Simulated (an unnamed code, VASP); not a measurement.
# NaClO3 in two plane-wave programs, part 3 of 3

Aim: how closely do two programs agree when they are given the same cell, functional and k mesh? The cell is generated by rule, not measured, and may not be a known phase. The cell is taken from a series of runs on this material, whose earlier steps may have relaxed or scaled it; both programs get it as it stands.

VASP 6.6.1 and the unnamed code.

So far: The starting structure; the unnamed code: zone-centre phonons, LDA; VASP: zone-centre phonons, LDA.

## 3. VASP: zone-centre phonons, LDA (continued)

Level of this step: LDA; plane waves and PAW (Na_pv, Cl, O); invented cell (VASP).

Numbers of over 12 decimals in the logs are rounded to 6 here.

Parts of OUTCAR (step 3):

```text
ion  position               nearest neighbor table
   1  0.030  0.030  0.030-   3 2.38   5 2.38   4 2.38
   2  0.500  0.500  0.500-   4 1.50   3 1.50   5 1.50
   3  0.872  0.419  0.419-   2 1.50   1 2.38
   4  0.419  0.419  0.872-   2 1.50   1 2.38
   5  0.419  0.872  0.419-   2 1.50   1 2.38

  LATTYP: Found a trigonal (rhomboedric) cell.
 ALAT       =     4.1033294402
 COS(alpha) =     0.1754248674

 Subroutine GETGRP returns: Found  6 space group operations
 (whereof  6 operations were pure point group operations)

The static configuration has the point symmetry C_3v.

 Found     32 irreducible k-points:

   k-points           NKPTS =     32   k-points in BZ     NKDIM =     32   number of bands    NBANDS=     22

   dimension x,y,z NGX =    36 NGY =   36 NGZ =   36
   dimension x,y,z NGXF=    72 NGYF=   72 NGZF=   72

   ENCUT  =  600.0 eV  44.10 Ry    6.64 a.u.   8.20  8.20  8.20*2*pi/ulx,y,z

   NELECT =      32.0000    total number of electrons

 k-points in reciprocal lattice and weights: Automatic mesh
   0.00000000  0.00000000  0.00000000       0.005
   0.16666667  0.00000000  0.00000000       0.028
   0.33333333  0.00000000  0.00000000       0.028
   0.50000000  0.00000000  0.00000000       0.014
   0.16666667  0.16666667  0.00000000       0.028
   0.33333333  0.16666667  0.00000000       0.056
   0.50000000  0.16666667  0.00000000       0.056
  -0.33333333  0.16666667 -0.00000000       0.056
  -0.16666667  0.16666667  0.00000000       0.028
[...]
-0.33333333  0.50000000  0.33333333       0.028
   0.50000000  0.50000000  0.50000000       0.005

 average (electrostatic) potential at core
       1 -44.7827       2-102.9477       3 -74.6914       4 -74.6914       5 -74.6914

  Total       -0.3939533     -0.3939533     -0.2853321     -0.0000000     -0.0000000     -0.0000000
  in kB       -9.5326232     -9.5326232     -6.9042780     -0.0000000     -0.0000000     -0.0000000
  external PRESSURE =      -8.6565082 kB  Pullay stress =       0.0000000 kB

  energy-cutoff  :      600.00
  volume of cell :       66.21
      direct lattice vectors                 reciprocal lattice vectors
     2.634732357  1.521163435  2.753463220     0.189772596  0.109565260  0.121059664
    -2.634732357  1.521163435  2.753463220    -0.189772596  0.109565260  0.121059664
[...]
2     0.00000    -2.04065     0.74440
    3     0.00000     0.15458    -0.79583
 ion    5
    1    -1.72010     0.55521     0.64467
    2     0.55521    -1.07900    -0.37220
    3     0.13387    -0.07729    -0.79583

 Eigenvectors and eigenvalues of the dynamical matrix
 ----------------------------------------------------

   1 f  =   27.265447 THz   171.313857 2PiTHz  909.477420 cm-1   112.760778 meV
             X         Y         Z           dx          dy          dz
      0.000000  0.000000  0.251240    -0.000000   -0.000000   -0.012767
      0.000000  0.000000  4.129496     0.000000    0.000000    0.522368
      1.194290  0.689524  4.707512    -0.365157   -0.210824   -0.254040
      0.000000 -1.379047  4.707512    -0.000000    0.421647   -0.254040
     -1.194290  0.689524  4.707512     0.365157   -0.210824   -0.254040

   2 f  =   26.840202 THz   168.641962 2PiTHz  895.292766 cm-1   111.002106 meV
             X         Y         Z           dx          dy          dz
      0.000000  0.000000  0.251240     0.017739   -0.000000   -0.000000
      0.000000  0.000000  4.129496    -0.626312    0.000009    0.000000
      1.194290  0.689524  4.707512     0.445514    0.245017    0.212048
      0.000000 -1.379047  4.707512     0.021132   -0.000009    0.000004
     -1.194290  0.689524  4.707512     0.445522   -0.245022   -0.212051

   3 f  =   26.840202 THz   168.641962 2PiTHz  895.292766 cm-1   111.002106 meV
             X         Y         Z           dx          dy          dz
      0.000000  0.000000  0.251240    -0.000000   -0.017739    0.000000
      0.000000  0.000000  4.129496     0.000009    0.626312   -0.000000
      1.194290  0.689524  4.707512    -0.245026   -0.162598   -0.122430
      0.000000 -1.379047  4.707512    -0.000000   -0.586980    0.244854
     -1.194290  0.689524  4.707512     0.245013   -0.162590   -0.122424

   4 f  =   18.237941 THz   114.592363 2PiTHz  608.352230 cm-1    75.426030 meV
             X         Y         Z           dx          dy          dz
      0.000000  0.000000  0.251240     0.000000   -0.000000    0.040164
      0.000000  0.000000  4.129496    -0.000000    0.000000    0.540056
      1.194290  0.689524  4.707512     0.340925    0.196833   -0.283905
      0.000000 -1.379047  4.707512     0.000000   -0.393667   -0.283905
     -1.194290  0.689524  4.707512    -0.340925    0.196833   -0.283905

   5 f  =   13.782742 THz    86.599519 2PiTHz  459.742772 cm-1    57.000813 meV
             X         Y         Z           dx          dy          dz
      0.000000  0.000000  0.251240     0.000028   -0.080632   -0.000000
      0.000000  0.000000  4.129496    -0.000128    0.374092   -0.000000
      1.194290  0.689524  4.707512     0.434397   -0.403386   -0.069410
      0.000000 -1.379047  4.707512     0.000223    0.349218    0.138901
     -1.194290  0.689524  4.707512    -0.434464   -0.403089   -0.069492

   6 f  =   13.782742 THz    86.599519 2PiTHz  459.742772 cm-1    57.000813 meV
             X         Y         Z           dx          dy          dz
      0.000000  0.000000  0.251240     0.080632    0.000028    0.000000
      0.000000  0.000000  4.129496    -0.374092   -0.000128    0.000000
      1.194290  0.689524  4.707512    -0.098548   -0.434293    0.120316
      0.000000 -1.379047  4.707512     0.654056   -0.000119   -0.000047
     -1.194290  0.689524  4.707512    -0.098251    0.434568   -0.120268

   7 f  =    5.748514 THz    36.118981 2PiTHz  191.749798 cm-1    23.773934 meV
             X         Y         Z           dx          dy          dz
      0.000000  0.000000  0.251240    -0.153171    0.000051   -0.000000
      0.000000  0.000000  4.129496    -0.215893    0.000072    0.000000
      1.194290  0.689524  4.707512     0.161068   -0.007338   -0.650941
      0.000000 -1.379047  4.707512     0.173677   -0.000052   -0.000251
     -1.194290  0.689524  4.707512     0.161063    0.007225    0.651192

   8 f  =    5.748514 THz    36.118981 2PiTHz  191.749798 cm-1    23.773934 meV
             X         Y         Z           dx          dy          dz
      0.000000  0.000000  0.251240    -0.000051   -0.153171   -0.000000
      0.000000  0.000000  4.129496    -0.000072   -0.215893    0.000000
      1.194290  0.689524  4.707512    -0.007227    0.169470   -0.376111
      0.000000 -1.379047  4.707512     0.000058    0.156862    0.751787
     -1.194290  0.689524  4.707512     0.007335    0.169475   -0.375676

   9 f  =    4.732925 THz    29.737847 2PiTHz  157.873397 cm-1    19.573798 meV
             X         Y         Z           dx          dy          dz
      0.000000  0.000000  0.251240    -0.000000    0.000000    0.883938
      0.000000  0.000000  4.129496     0.000000   -0.000000   -0.320813
      1.194290  0.689524  4.707512    -0.020741   -0.011975   -0.194947
      0.000000 -1.379047  4.707512     0.000000    0.023950   -0.194947
     -1.194290  0.689524  4.707512     0.020741   -0.011975   -0.194947

  10 f  =    3.538868 THz    22.235364 2PiTHz  118.043932 cm-1    14.635576 meV
             X         Y         Z           dx          dy          dz
      0.000000  0.000000  0.251240     0.861263   -0.000139    0.000000
      0.000000  0.000000  4.129496    -0.307337    0.000050   -0.000000
      1.194290  0.689524  4.707512    -0.184863    0.034426   -0.129059
      0.000000 -1.379047  4.707512    -0.244421    0.000027   -0.000024
     -1.194290  0.689524  4.707512    -0.184852   -0.034353    0.129083

  11 f  =    3.538868 THz    22.235364 2PiTHz  118.043932 cm-1    14.635576 meV
             X         Y         Z           dx          dy          dz
      0.000000  0.000000  0.251240    -0.000139   -0.861263    0.000000
      0.000000  0.000000  4.129496     0.000050    0.307337   -0.000000
      1.194290  0.689524  4.707512    -0.034360    0.224561    0.074540
      0.000000 -1.379047  4.707512     0.000040    0.165002   -0.149039
     -1.194290  0.689524  4.707512     0.034419    0.224572    0.074498

  12 f/i=    0.005907 THz     0.037118 2PiTHz    0.197052 cm-1     0.024431 meV
             X         Y         Z           dx          dy          dz
      0.000000  0.000000  0.251240     0.000000   -0.000000    0.465702
      0.000000  0.000000  4.129496     0.000000   -0.000000    0.576672
      1.194290  0.689524  4.707512    -0.000046   -0.000026    0.387544
      0.000000 -1.379047  4.707512     0.000000    0.000053    0.387544
     -1.194290  0.689524  4.707512     0.000046   -0.000026    0.387544

  13 f/i=    0.060840 THz     0.382270 2PiTHz    2.029409 cm-1     0.251615 meV
             X         Y         Z           dx          dy          dz
      0.000000  0.000000  0.251240     0.319472   -0.354804   -0.000000
      0.000000  0.000000  4.129496     0.382476   -0.424776   -0.000000
      1.194290  0.689524  4.707512     0.257834   -0.286424   -0.001016
      0.000000 -1.379047  4.707512     0.257879   -0.286216   -0.003632
     -1.194290  0.689524  4.707512     0.257676   -0.286282    0.004649

  14 f/i=    0.060840 THz     0.382270 2PiTHz    2.029409 cm-1     0.251615 meV
             X         Y         Z           dx          dy          dz
      0.000000  0.000000  0.251240     0.354804    0.319472   -0.000000
      0.000000  0.000000  4.129496     0.424776    0.382476   -0.000000
      1.194290  0.689524  4.707512     0.286191    0.257758   -0.004781
      0.000000 -1.379047  4.707512     0.286399    0.257714    0.003271
     -1.194290  0.689524  4.707512     0.286333    0.257917    0.001510

  15 f/i=    2.111079 THz    13.264300 2PiTHz   70.418015 cm-1     8.730717 meV
             X         Y         Z           dx          dy          dz
      0.000000  0.000000  0.251240    -0.000000   -0.000000    0.000000
      0.000000  0.000000  4.129496     0.000000   -0.000000    0.000000
      1.194290  0.689524  4.707512    -0.288675    0.500000   -0.000000
      0.000000 -1.379047  4.707512     0.577350   -0.000000    0.000000
     -1.194290  0.689524  4.707512    -0.288675   -0.500000    0.000000

 MACROSCOPIC STATIC DIELECTRIC TENSOR IONIC CONTRIBUTION
 ------------------------------------------------------
           5.802818    -0.000000    -0.000000
          -0.000000     5.802818     0.000000
          -0.000000     0.000000     2.009905
 ------------------------------------------------------

 ELASTIC MODULI CONTR FROM IONIC RELAXATION (kBar)
 Direction    XX          YY          ZZ          XY          YZ          ZX
 --------------------------------------------------------------------------------
 XX       -1827.9321   -391.5140   -290.7060      0.0000    -61.7601      0.0000
 YY        -391.5140  -1827.9321   -290.7060     -0.0000     61.7601      0.0000
 ZZ        -290.7060   -290.7060   -486.6941     -0.0000     -0.0000      0.0000
 XY           0.0000     -0.0000     -0.0000   -718.2090      0.0000    -66.1322
 YZ         -61.7601     61.7601     -0.0000      0.0000   -420.5209      0.0000
 ZX           0.0000      0.0000      0.0000    -66.1322      0.0000   -427.5831
 --------------------------------------------------------------------------------

 PIEZOELECTRIC TENSOR IONIC CONTR  for field in x, y, z        (C/m^2)
          XX          YY          ZZ          XY          YZ          ZX
  --------------------------------------------------------------------------------
  x    -0.00000    -0.00000    -0.00000    -0.43181    -0.00000     1.22471
  y    -0.43181     0.43181     0.00000     0.00000     1.23252    -0.00000
  z     0.51668     0.51668     0.62543     0.00000     0.00000    -0.00000
```

The gap is read on the k-mesh alone, so it is an upper bound where the band edges lie off the mesh. Energies printed during the response cycles are not total energies of the cell. With imaginary modes the cell is no minimum, so the ionic parts of its dielectric, piezoelectric and elastic tensors have no meaning.

## 4. Differences

Known differences besides the PAW data sets themselves: fixed occupations in the unnamed code, narrow Gaussian smearing in VASP; VASP's response is taken on the typed mesh, the unnamed code refines its own for the field response alone; the data sets differ in valence electrons: 34 a cell in the unnamed code, 32 in VASP; the data sets hold 34 valence electrons in the unnamed code (default PAW (the set named soft_2) files) and 32 in VASP; the cutoff is 420 eV in the unnamed code and 600 eV in VASP; the unnamed code makes its cores anew for this functional, VASP keeps those of its LDA data sets. Total energies have different zeros and are not compared.

The two programs side by side:

```
                                     quantity  unnamed  VASP  difference
                                        ε∞ xx    2.81   2.81     +0.11 %
                                        ε∞ yy    2.81   2.81     +0.11 %
                                        ε∞ zz    2.41   2.40     +0.33 %
Born charge of Na1 (mean of the diagonal) (e)    1.17   1.17        0.00
Born charge of Cl2 (mean of the diagonal) (e)    2.48   2.43       +0.05
 Born charge of O3 (mean of the diagonal) (e)   -1.22  -1.20       -0.02
                                mode 1 (cm⁻¹)   -79.5  -70.4    +12.91 %
                           mode 5 to 6 (cm⁻¹)   114.8  118.0     -2.71 %
                                mode 7 (cm⁻¹)   156.9  157.9     -0.64 %
                           mode 8 to 9 (cm⁻¹)   186.9  191.7     -2.52 %
                         mode 10 to 11 (cm⁻¹)   459.3  459.7     -0.10 %
                               mode 12 (cm⁻¹)   609.2  608.4     +0.14 %
                         mode 13 to 14 (cm⁻¹)   931.2  895.3     +4.01 %
                               mode 15 (cm⁻¹)   937.2  909.5     +3.05 %
```

## 5. Further runs

The difference is large enough to ask for its cause, so further runs change the set-up of one program at a time, as the table lists.

```
                                                           run  difference in mode 1 (%)
                                                      as above                        13
VASP with the data sets Na_sv, Cl and O and a cutoff of 840 eV                        15
```

## 6. Results

| Item | Value |
| --- | --- |
| difference in mode 1 (zone-centre phonons, LDA) | 13 % |

What this shows: The difference in mode 1 is 13 % (zone-centre phonons, LDA), beyond the 3 % picked in this series as the mark of a large difference. For zone-centre phonons, LDA: no further run halves the difference in mode 1. How closely two codes agree says nothing of how well the functional describes the real material.

[Lines on the potential files, build, host, timing and source positions are cut from VASP's logs without a mark.]

[Logs are printed without paths, hosts, clocks, repeated set-up lines and the standing remarks that a program may print on its own settings, such as how far it seeks lower states.]

[Hosts, paths, dates, database ids (printed as entryN), source tags and the programs' standing remarks are cut or masked in the printed files.]
